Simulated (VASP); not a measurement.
BN (relaxed from the NiAs type structure, space group P6_3/mmc) is relaxed at rising pressure, each step from the one before. Symmetry mostly holds the structure type, and other phases were not tried. The k-mesh is the same at every pressure shown.

Consider the following.

```cif
data_B2N2
_chemical_formula_sum 'B2 N2'
_space_group_name_H-M_alt 'P 1'
_space_group_IT_number 1
_cell_length_a 2.48360
_cell_length_b 2.48360
_cell_length_c 4.00486
_cell_angle_alpha 90.000
_cell_angle_beta 90.000
_cell_angle_gamma 120.000
loop_
_space_group_symop_operation_xyz
  'x, y, z'
loop_
_atom_site_label
_atom_site_type_symbol
_atom_site_fract_x
_atom_site_fract_y
_atom_site_fract_z
_atom_site_occupancy
B1 B 0.00000 0.00000 0.00000 1
B2 B 0.00000 0.00000 0.50000 1
N1 N 0.33333 0.66667 0.25000 1
N2 N 0.66667 0.33333 0.75000 1
```

These are PBEsol GGA, VASP's PBE PAW potentials (set 64) (plane waves; VASP) values and carry that method's errors. Numerical set-up: 620 eV cut-off, 10×10×6 Γ-centred mesh, Gaussian smearing of 0.050 eV, potentials B N.

| P (GPa) | V (Å³/atom) | H − H(0) (eV/atom) | space group | k-mesh |
|---|---|---|---|---|
| 0 | 5.35 | 0.000 | P6_3/mmc | 10×10×6 |
| 5 | 5.28 | 0.166 | P6_3/mmc | 10×10×6 |
| 10 | 5.22 | 0.330 | P6_3/mmc | 10×10×6 |
| 20 | 5.10 | 0.652 | P6_3/mmc | 10×10×6 |
| 30 | 5.00 | 0.968 | P6_3/mmc | 10×10×6 |
| 45 | 4.86 | 1.429 | P6_3/mmc | 10×10×6 |

Pressures at which the relaxation failed are left out.

The structure was generated: BN was put into the NiAs type (P6_3/mmc), a hypothetical phase. Its known phases are layered hexagonal, zinc blende and wurtzite BN.
